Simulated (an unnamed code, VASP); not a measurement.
# Nb (Nb wire along [111], 2 atoms a period) in two plane-wave programs

One calculation is typed for both programs; each brings its own data sets. How far apart do they land? Of the first pair: The structure shown is the start of the unnamed-code relaxation below; VASP solves that cell, so the two are compared at the walk's first step.

Main program and level: unnamed code; plane waves, with VASP 6.6.1 beside it; PBE.

## (1) The starting structure

The cell holds 2 atoms: 2 Nb. Cell: a = 9.141 Å, b = 8.151 Å, c = 2.867 Å, α = 90.0°, β = 90.0°, γ = 90.0°. Vacuum lies along a and b. The structure's axis is c.

## (2) the unnamed code: relaxation, PBE

The unnamed code runs on its default PAW (the set named soft_2) files.

The two programs are compared at the cell with which this relaxation starts, whose forces are those of its first step.

The input, input.yaml:

```yaml
crystal:
  lattice:
    - [9.141, 0.0, 0.0]
    - [0.0, 8.151, 0.0]
    - [0.0, 0.0, 2.8665440865]
  atoms:
    - { symbol: Nb, position: [0.371950552, 0.417126733, 0.0] }
    - { symbol: Nb, position: [0.627997314, 0.582910298, 0.666666667] }
kpoints:
  mp_grid: { grid: [1, 1, 28] }
scf:
  occupations: { method: fermi_dirac, width: 0.05 }
hamiltonian:
  xc: pbe
relax:
  cell: { fix: [a, b, alpha, beta, gamma] }
  max_steps: 60
```

The run is started by

```console
dft run input.yaml --threads 4 --pin off --max-ram 16384MiB --backend cpu --events-out ev --progress --plain --runs-dir out
```

Numbers of over 12 decimals in the logs are rounded to 6 here.

The program printed:

```text
Engine: dft, aarch64-unknown-linux-gnu
Pseudopotentials: kind: paw
Pseudopotential: Nb, paw, valence charge 13, recommended cutoff 420 eV (normal), Nb.paw
Functional definition: PBE
  parameter kappa = 0.804
  parameter beta = 0.066725
  exchange = pbe_x(kappa = kappa, mu = beta*pi^2/3)
  correlation = pbe_c(beta = beta)
Crystal: 2 atoms, lattice volume = 213.581 Å³
Basis set: ecut = 420 eV, 4189 PW (Γ), exchange–correlation on 128×120×40 points (8 copies of the dense FFT grid, shifted against one another)
Bands: 17, of which v1, the nominal top of the filled ones, is band 13 counted from 1 (12 counted from 0)
Symmetry: 2 space group operations
Space group: P-1 (ITA 2), of the structure as read, at distance tolerance 6.0e-5 Å
k-points: 15 of 28
Non-local potential: Nb, projectors of the file, l = 0: 3, l = 1: 2, l = 2: 2, l = 3: 1
PAW form: soft (Blöchl's): semilocal exchange-correlation on the pseudo side does not see the compensation charge
PAW one-centre angular grid: Nb, 590 points (default); XC on 64 Gauss nodes
Initial density: superposition of atomic densities (neutral atoms: chi_scale 0, normalization atom), corrected by the library's trained network
Initial wavefunctions: pseudopotential atomic-orbital guess
Functional: x = pbe(κ = 0.804, μ = 0.219515), c = pbe(β = 0.066725)
SCF iter   1: F=—  HF=-9097.145531 eV  |F-HF|=—  |Δ(HF+E_count)|=         —  Δρ=5.73e-3  dr2=4.34e-2  ethr=1.77e-3  ⟨swp⟩=5.2  Hψ=1178  notcnv=0
preconditioner: auto → LDOS  [metal: Δε(μ)=0.008 eV  Ē_g=1.791 eV  σ=0.050 eV  W_gap=0.04  n_scr=20 (ndim 8)  ℏωp=8.0 eV  f_vac=0.548  D(μ)=5.57/eV (n_scr^D=26)  β→1.0]
SCF iter   2: F=—  HF=-9097.149724 eV  |F-HF|=—  |Δ(HF+E_count)|=   4.19e-3  Δρ=2.60e-3  dr2=1.68e-2  ethr=1.67e-4  ⟨swp⟩=2.5  Hψ=594  notcnv=0
SCF iter   3: F=—  HF=-9097.146811 eV  |F-HF|=—  |Δ(HF+E_count)|=   2.91e-3  Δρ=6.66e-4  dr2=2.56e-3  ethr=6.47e-5  ⟨swp⟩=2.5  Hψ=485  notcnv=0
SCF iter   4: F=—  HF=-9097.146755 eV  |F-HF|=—  |Δ(HF+E_count)|=   5.56e-5  Δρ=3.18e-4  dr2=2.88e-4  ethr=9.83e-6  ⟨swp⟩=2.2  Hψ=370  notcnv=0
SCF iter   5: F=—  HF=-9097.146776 eV  |F-HF|=—  |Δ(HF+E_count)|=   2.09e-5  Δρ=6.83e-5  dr2=3.23e-5  ethr=1.11e-6  ⟨swp⟩=2.3  Hψ=364  notcnv=0
SCF iter   6: F=—  HF=-9097.146870 eV  |F-HF|=—  |Δ(HF+E_count)|=   9.33e-5  Δρ=2.31e-5  dr2=2.78e-6  ethr=1.24e-7  ⟨swp⟩=2.0  Hψ=327  notcnv=0
SCF iter   7: F=—  HF=-9097.146870 eV  |F-HF|=—  |Δ(HF+E_count)|=   7.62e-7  Δρ=7.91e-6  dr2=2.00e-7  ethr=1.07e-8  ⟨swp⟩=2.3  Hψ=434  notcnv=0
SCF iter   8: F=-9097.146871 eV  HF=-9097.146871 eV  |F-HF|=7.04e-9  |Δ(HF+E_count)|=   6.76e-8  Δρ=2.13e-6  dr2=1.39e-8  ethr=3.85e-10  ⟨swp⟩=4.7  Hψ=939  notcnv=0
SCF 1 converged in 8 iterations: F = -9097.146871 eV  dr2 = 1.39e-8
  greatest PAW one-centre occupation: 0.998 electrons in one spin orbital (limit 2), on the Nb atom at site 1 (counted from 0), in its partial waves of l = 0
relax step   1: F+E_penalty+E_count = -9097.14687055 eV  Δ(F+E_penalty+E_count) = +0.000e0 eV  max|allowed force component| = 2.665e0 eV/Å  Δτ_max = 0.0000 Å  P = -4.857 GPa  Ω = 213.581 Å³  fix = [a, b, alpha, beta, gamma]  reactions: a -4.626, b -1.805 GPa; alpha +0.073, beta +0.145, gamma +2.675 GPa/rad  (8 SCF iters, dr2 threshold 1.00e-7 eV, accepted)
[...]
relax step   7: F+E_penalty+E_count = -9099.09116221 eV  Δ(F+E_penalty+E_count) = -3.902e-3 eV  max|allowed force component| = 2.267e-2 eV/Å  Δτ_max = 0.1344 Å  P = -0.127 GPa  Ω = 209.906 Å³  energy of the carried Pulay correction = +9.934e-5 eV  fix = [a, b, alpha, beta, gamma]  reactions: a -0.136, b -0.324 GPa; alpha +0.005, beta +0.018, gamma +0.020 GPa/rad  (7 SCF iters, dr2 threshold 2.00e-7 eV, accepted)
[...]
relax step   8: F+E_penalty+E_count = -9099.09171224 eV  Δ(F+E_penalty+E_count) = -5.500e-4 eV  max|allowed force component| = 1.445e-2 eV/Å  Δτ_max = 0.0501 Å  P = -0.153 GPa  Ω = 210.548 Å³  energy of the carried Pulay correction = +8.187e-5 eV  fix = [a, b, alpha, beta, gamma]  reactions: a -0.118, b -0.319 GPa; alpha -0.016, beta -0.010, gamma +0.008 GPa/rad  (7 SCF iters, dr2 threshold 3.21e-8 eV, accepted)
[...]
relax step   9: F+E_penalty+E_count = -9099.09180615 eV  Δ(F+E_penalty+E_count) = -9.391e-5 eV  max|allowed force component| = 1.930e-3 eV/Å  Δτ_max = 0.0223 Å  P = -0.144 GPa  Ω = 210.431 Å³  energy of the carried Pulay correction = +8.505e-5 eV  fix = [a, b, alpha, beta, gamma]  reactions: a -0.116, b -0.320 GPa; alpha -0.003, beta +0.003, gamma +0.008 GPa/rad  (7 SCF iters, dr2 threshold 1.30e-8 eV, accepted)
[...]
relax step  10: F+E_penalty+E_count = -9099.09170042 eV  Δ(F+E_penalty+E_count) = +1.057e-4 eV  max|allowed force component| = 1.931e-3 eV/Å  Δτ_max = 0.0000 Å  P = -0.143 GPa  Ω = 210.431 Å³  fix = [a, b, alpha, beta, gamma]  reactions: a -0.115, b -0.319 GPa; alpha -0.003, beta +0.003, gamma +0.007 GPa/rad  stress off target by 4.97e-3 GPa on what of the cell is left free  SCF on the basis re-selected at this cell (its energy is not comparable with the rows above)  (5 SCF iters)
basis re-selected at this cell: Δ(F+E_penalty+E_count) = +1.057e-4 eV, ΔP = +0.001 GPa vs the last step (what re-selecting the basis moved, of the pressure what is left beyond the Pulay correction that the steps carried, after the strain that the cell walked since its last selection, with what the two solves' SCF thresholds leave and, on support functions, any second-order correction that the steps lacked; it is no m [...]
SCF converged after 5 iterations
Free energy (F): -9099.091700 eV
Harris-Foulkes:  -9099.091700 eV  (|F-HF|=7.28e-12)
Internal energy: -9099.079237 eV  (E = F + TS)
E sigma→0 (E₀):  -9099.085469 eV
Entropy (-TS):   -0.012463 eV (-6.232 meV/atom)
Fermi energy:    0.319870 eV
--- Per-component energies (eV) ---
  E_band       = -595.829875
  E_kinetic    = 790.822568
  E_local      = -6087.221790  (includes V_loc(G=0)·N_el)
  E_nonlocal   = 248.623522
  E_hartree    = 2545.200909
  E_xc         = -346.544165
  E_vxc        = -419.729798  (∫ρ·V_xc dr)
  E_paw        = -6149.575681  (= ΣΔE_a)
  E_vpaw       = -218.726370  (= ΣTr[D̂ρ^β])
  E_aug_tail   = 0.000014  (compensation charges beyond the density's cutoff)
  E_ewald      = -100.384614
  E_smearing   = -0.012463  (= −TS)
  E_closure    = -0.000000  (closes the sum)
  Σ components = -9099.091700   (vs F -9099.091700, Δ=0.00e0)
--- Forces (eV/Å), atoms counted from 1 ---
  atom   1  Nb     0.00177953     0.00087985    -0.00193122
  atom   2  Nb    -0.00177953    -0.00087985     0.00193122
  max |Σ_I F_I| component: 0.00e0 eV/Å
--- Stress (GPa, compression-positive) ---
       -0.115172      -0.007064      -0.003291
       -0.007064      -0.318565       0.002968
       -0.003291       0.002968       0.004973
  P = ⅓ Tr σ = -0.1429 GPa (-1.429 kbar)
--- Relaxed structure (9 steps of the walk, 9 accepted, 1 SCFs on fresh bases) ---
  F+E_penalty+E_count = -9099.09170042 eV   max|allowed force component| = 1.931e-3 eV/Å   (the final SCF, on the basis selected at the relaxed cell)
  cell:  # Å, volume = 210.4309 Å³
    - [9.141, 0, 0]
    - [0, 8.151, 0]
    - [0, 0, 2.824261]
  atoms:
    - { symbol: Nb, position: [0.421597, 0.418562, 0.017102] }
    - { symbol: Nb, position: [0.578350, 0.581475, 0.649565] }
```

Wall time 8.5 s (4 threads of Arm Neoverse V1, shared host); peak memory 0.54 GiB.

## (3) VASP: single point, PBE, start cell, pair 1

The same cell, functional, mesh and smearing now go to VASP, with its own data sets.

Lines of VASP's logs that name or quote its potential files are left out.

The input, INCAR:

```
SYSTEM = Nb
PREC = Accurate
ENCUT = 400
EDIFF = 1E-06
NELM = 120
ISMEAR = -1
SIGMA = 0.05
LREAL = .FALSE.
ALGO = Normal
GGA = PE
NBANDS = 19
LASPH = .TRUE.
LORBIT = 11
LWAVE = .FALSE.
LCHARG = .FALSE.
ISIF = 2
GGA_COMPAT = .FALSE.
```

The input, POSCAR:

```
Nb
1.0
    9.1410000000      0.0000000000      0.0000000000
    0.0000000000      8.1510000000      0.0000000000
    0.0000000000      0.0000000000      2.8665440000
Nb
2
Direct
    0.3719505525      0.4171267329      0.0000000000
    0.6279972651      0.5829103178      0.6666665504
```

The input, KPOINTS:

```
Automatic mesh
0
Gamma
1 1 28
0 0 0
```

Potentials, in the order of the species: Nb_sv (PBE family, release 64).

The run is started by

```console
mpirun -np 1 vasp_std
```

The program printed:

```text
[banner, memory and clock lines left out]
running    1 mpi-ranks, on    1 nodes
 distrk:  each k-point on    1 cores,    1 groups
 distr:  one band on    1 cores,    1 groups

 POSCAR found type information on POSCAR Nb
 POSCAR found :  1 types and       2 ions
 LDA part: xc-table for (Slater+PW92), standard interpolation
 POSCAR, INCAR and KPOINTS ok, starting setup
 FFT: planning ... GRIDC
 FFT: planning ... GRID_SOFT
 FFT: planning ... GRID
 WAVECAR not read
 entering main loop
       N       E                     dE             d eps       ncg     rms          rms(c)
DAV:   1     0.156613273497E+03    0.15661E+03   -0.12473E+04   794   0.908E+02
DAV:   2     0.736527568803E+01   -0.14925E+03   -0.14624E+03   818   0.297E+02
DAV:   3    -0.133157827591E+02   -0.20681E+02   -0.20011E+02  1011   0.707E+01
DAV:   4    -0.146875624425E+02   -0.13718E+01   -0.13323E+01   849   0.182E+01
DAV:   5    -0.147446318738E+02   -0.57069E-01   -0.56578E-01   969   0.314E+00    0.695E+00
DAV:   6    -0.131741205856E+02    0.15705E+01   -0.35654E+00   758   0.127E+01    0.265E+00
DAV:   7    -0.129856301594E+02    0.18849E+00   -0.98904E-01   884   0.598E+00    0.114E+00
DAV:   8    -0.129887978434E+02   -0.31677E-02   -0.99280E-02   878   0.307E+00    0.499E-01
DAV:   9    -0.129878746054E+02    0.92324E-03   -0.24224E-02   849   0.101E+00    0.252E-01
DAV:  10    -0.129891927860E+02   -0.13182E-02   -0.23546E-03   798   0.405E-01    0.621E-02
DAV:  11    -0.129901440918E+02   -0.95131E-03   -0.80007E-04   769   0.161E-01    0.349E-02
DAV:  12    -0.129909040175E+02   -0.75993E-03   -0.64863E-04   769   0.181E-01    0.184E-02
DAV:  13    -0.129910923079E+02   -0.18829E-03   -0.15990E-04   860   0.733E-02    0.786E-03
DAV:  14    -0.129911301029E+02   -0.37795E-04   -0.32523E-05   644   0.398E-02    0.463E-03
DAV:  15    -0.129911357213E+02   -0.56184E-05   -0.63243E-06   540   0.218E-02    0.220E-03
DAV:  16    -0.129911360228E+02   -0.30145E-06   -0.24954E-06   660   0.989E-03
   1 F= -.12991136E+02 E0= -.12969159E+02  d E =-.439531E-01
```

From OUTCAR (step 3):

```text
ion  position               nearest neighbor table
   1  0.372  0.417  0.000-   2 2.87
   2  0.628  0.583  0.667-   1 2.87

  LATTYP: Found a simple orthorhombic cell.
 ALAT       =     2.8665440000
 B/A-ratio  =     2.8434937681
 C/A-ratio  =     3.1888573837

 Subroutine GETGRP returns: Found  2 space group operations
 (whereof  1 operations were pure point group operations)

The static configuration has the point symmetry C_1 .
 The point group associated with its full space group is S_2 .

 Found     15 irreducible k-points:

   k-points           NKPTS =     15   k-points in BZ     NKDIM =     15   number of bands    NBANDS=     19

   dimension x,y,z NGX =    60 NGY =   54 NGZ =   20
   dimension x,y,z NGXF=   120 NGYF=  108 NGZF=   40

   ENCUT  =  400.0 eV  29.40 Ry    5.42 a.u.  14.91 13.29  4.67*2*pi/ulx,y,z

   NELECT =      26.0000    total number of electrons

 k-points in reciprocal lattice and weights: Automatic mesh
   0.00000000  0.00000000  0.00000000       0.036
   0.00000000  0.00000000  0.03571429       0.071
   0.00000000  0.00000000  0.07142857       0.071
   0.00000000  0.00000000  0.10714286       0.071
   0.00000000  0.00000000  0.14285714       0.071
   0.00000000  0.00000000  0.17857143       0.071
   0.00000000  0.00000000  0.21428571       0.071
   0.00000000  0.00000000  0.25000000       0.071
   0.00000000  0.00000000  0.28571429       0.071
[...]
0.00000000  0.00000000  0.46428571       0.071
   0.00000000  0.00000000  0.50000000       0.036

 average (electrostatic) potential at core
       1 -90.0353       2 -90.0353

 E-fermi :  -0.9800

 k-point     1 :       0.0000    0.0000    0.0000
  band No.  band energies     occupation
    ...
     10      -3.4148      2.00000
     11      -1.9629      2.00000
     12      -1.9370      2.00000
     13      -1.5728      1.99999
     14      -1.0070      1.26308
     15      -0.5041      0.00015
     16      -0.4381      0.00004
     17       0.4640      0.00000
     18       0.5078      0.00000
     19       1.3959      0.00000

 k-point     2 :       0.0000    0.0000    0.0357
  band No.  band energies     occupation
    ...
     10      -3.3636      2.00000
     11      -1.9527      2.00000
     12      -1.9130      2.00000
     13      -1.5636      1.99998
     14      -0.9973      1.17138
     15      -0.5051      0.00015
     16      -0.4475      0.00005
     17       0.4087      0.00000
     18       0.4656      0.00000
     19       1.3710      0.00000

 k-point     3 :       0.0000    0.0000    0.0714
  band No.  band energies     occupation
    ...
     10      -3.2109      2.00000
     11      -1.9228      2.00000
     12      -1.8413      2.00000
     13      -1.5366      1.99997
     14      -0.9715      0.91473
     15      -0.5128      0.00017
     16      -0.4764      0.00008
     17       0.2623      0.00000
     18       0.3458      0.00000
     19       1.3111      0.00000

  Total       -6.3442897     -2.5726691    -11.0270628     -3.5755852     -0.0958753     -0.1893344
  in kB      -47.5916076    -19.2988441    -82.7193693    -26.8222061     -0.7192072     -1.4202892
  external PRESSURE =     -49.8699403 kB  Pullay stress =       0.0000000 kB

  energy-cutoff  :      400.00
  volume of cell :      213.58
      direct lattice vectors                 reciprocal lattice vectors
     9.141000000  0.000000000  0.000000000     0.109397221  0.000000000  0.000000000
     0.000000000  8.151000000  0.000000000     0.000000000  0.122684333  0.000000000
     0.000000000  0.000000000  2.866544000     0.000000000  0.000000000  0.348852137

 POSITION                                       TOTAL-FORCE (eV/Angst)
 -----------------------------------------------------------------------------------
      3.40000      3.40000      0.00000         2.670653      1.492089      0.076304
      5.74052      4.75130      1.91103        -2.670653     -1.492089     -0.076304
 -----------------------------------------------------------------------------------
    total drift:                                0.000009     -0.000003     -0.000008

  FREE ENERGIE OF THE ION-ELECTRON SYSTEM (eV)
  ---------------------------------------------------
  free  energy   TOTEN  =       -12.9911360228 eV

  energy  without entropy=      -12.9471829548  energy(sigma->0) =      -12.96915949

 total charge
# of ion       s       p       d       tot
------------------------------------------
    1        2.203   5.900   2.480  10.583
    2        2.203   5.900   2.480  10.583
--------------------------------------------------
tot          4.405  11.800   4.959  21.165

[... 3 further parts left out ...]
```

## (4) Side by side

Known differences besides the potentials themselves: the cutoff is 420 eV in the unnamed code and 400 eV in VASP. Total energies have different zeros and are not compared.

Forces (eV/Å; atoms numbered as in POSCAR):

| atom | unnamed code x, y, z | VASP x, y, z |
| --- | --- | --- |
| Nb1 | 2.665, 1.489, 0.079 | 2.671, 1.492, 0.076 |
| Nb2 | -2.665, -1.489, -0.079 | -2.671, -1.492, -0.076 |

The forces differ by 3.8 meV/Å r.m.s., which is 0.2 % of the r.m.s. force of 1.767 eV/Å (both taken over all components).

## (5) the unnamed code: relaxation, PBE

This run makes the geometry at which the two programs are then compared. The cell compared in this pair holds 210.43 Å³, against 213.58 Å³ for the pair before.

The structure compared here is the end of the unnamed-code relaxation.

This is the run of step 2 again, met here at its other cell.

## (6) VASP: single point, PBE, cell relaxed in part, pair 2

The same cell, functional, mesh and smearing now go to VASP, with its own data sets.

Changes to INCAR since step 3:

```diff
@@ -2,3 +2,3 @@
 PREC = Accurate
-ENCUT = 400
+ENCUT = 500
 EDIFF = 1E-06
```

The input, POSCAR:

```
Nb
1.0
    9.1410000000      0.0000000000      0.0000000000
    0.0000000000      8.1510000000      0.0000000000
    0.0000000000      0.0000000000      2.8242613432
Nb
2
Direct
    0.4215974322      0.4185618398      0.0171020899
    0.5783504338      0.5814751912      0.6495645771
```

KPOINTS is that of step 3.

The run is started by

```console
mpirun -np 1 vasp_std
```

The program printed:

```text
[... set-up lines as in an earlier step ...]
 entering main loop
       N       E                     dE             d eps       ncg     rms          rms(c)
DAV:   1     0.200302621118E+03    0.20030E+03   -0.13727E+04   786   0.107E+03
DAV:   2     0.988779998176E+01   -0.19041E+03   -0.18634E+03   846   0.354E+02
DAV:   3    -0.154302087902E+02   -0.25318E+02   -0.24627E+02  1041   0.843E+01
DAV:   4    -0.172123641939E+02   -0.17822E+01   -0.17527E+01   868   0.217E+01
[...]
DAV:  16    -0.149403825274E+02   -0.14672E-05   -0.76791E-06   660   0.226E-02    0.419E-03
DAV:  17    -0.149403836621E+02   -0.11347E-05   -0.29302E-06   576   0.125E-02    0.161E-03
DAV:  18    -0.149403836476E+02    0.14473E-07   -0.28798E-07   458   0.682E-03
   1 F= -.14940384E+02 E0= -.14934159E+02  d E =-.124489E-01
```

From OUTCAR (step 6):

```text
  Total       -0.1615538     -0.4325064     -0.0659994      0.0136691     -0.0208680     -0.0309008
  in kB       -1.2300370     -3.2930145     -0.5025056      0.1040740     -0.1588844     -0.2352725
  external PRESSURE =      -1.6751857 kB  Pullay stress =       0.0000000 kB

 POSITION                                       TOTAL-FORCE (eV/Angst)
 -----------------------------------------------------------------------------------
      3.85382      3.41170      0.04830        -0.022067     -0.020762      0.020087
      5.28670      4.73960      1.83454         0.022067      0.020762     -0.020087
 -----------------------------------------------------------------------------------
    total drift:                                0.000000     -0.000000      0.000000

  FREE ENERGIE OF THE ION-ELECTRON SYSTEM (eV)
  ---------------------------------------------------
  free  energy   TOTEN  =       -14.9403836476 eV

  energy  without entropy=      -14.9279347895  energy(sigma->0) =      -14.93415922

[... 1 part as in an earlier step ...]

[... 2 further parts left out ...]
[key lines of the parts left out:]
E-fermi :  -0.8141
```

## (7) Comparison

What differs besides the data sets and the points named for the pairs above, as far as they apply: the cutoff is 420 eV in the unnamed code and 500 eV in VASP; the unnamed code's pressure holds a Pulay correction, VASP's none. Total energies have different zeros and are not compared.

The two programs side by side:

| quantity | unnamed code | VASP | difference |
| --- | --- | --- | --- |
| pressure (GPa) | -0.14 | -0.17 | +0.02 |

Forces (eV/Å; atoms numbered as in POSCAR):

| atom | unnamed code x, y, z | VASP x, y, z |
| --- | --- | --- |
| Nb1 | 0.002, 0.001, -0.002 | -0.022, -0.021, 0.020 |
| Nb2 | -0.002, -0.001, 0.002 | 0.022, 0.021, -0.020 |

The forces differ by 23 meV/Å r.m.s., where the r.m.s. force is 0.002 eV/Å in the unnamed code and 0.021 eV/Å in VASP: the atoms lie near their places of rest in the unnamed code, so a percentage would say little (all taken over all components).

## (8) Summary of results

```
r.m.s. force difference (single point, PBE, start cell, pair 1)           : 0.21 % of the r.m.s. force
r.m.s. force difference (single point, PBE, cell relaxed in part, pair 2) : 23 meV/Å
```

**Reading.** The r.m.s. force difference is 23 meV/Å (single point, PBE, cell relaxed in part, pair 2), beyond the 12 meV/Å picked in this series as the mark of a large difference. What causes the difference of the single point, PBE, cell relaxed in part, pair 2 pair stays open here. How closely two codes agree says nothing of how well the functional describes the real material.

[Lines on the potential files, build, host, timing and source positions are cut from VASP's logs without a mark.]

[Logs are printed without paths, hosts, clocks, repeated set-up lines and the standing remarks that a program may print on its own settings, such as how far it seeks lower states.]

[Hosts, paths, dates, database ids (printed as entryN), source tags and the programs' standing remarks are cut or masked in the printed files.]

[VASP runs that did not converge can be left out without a line of their own.]
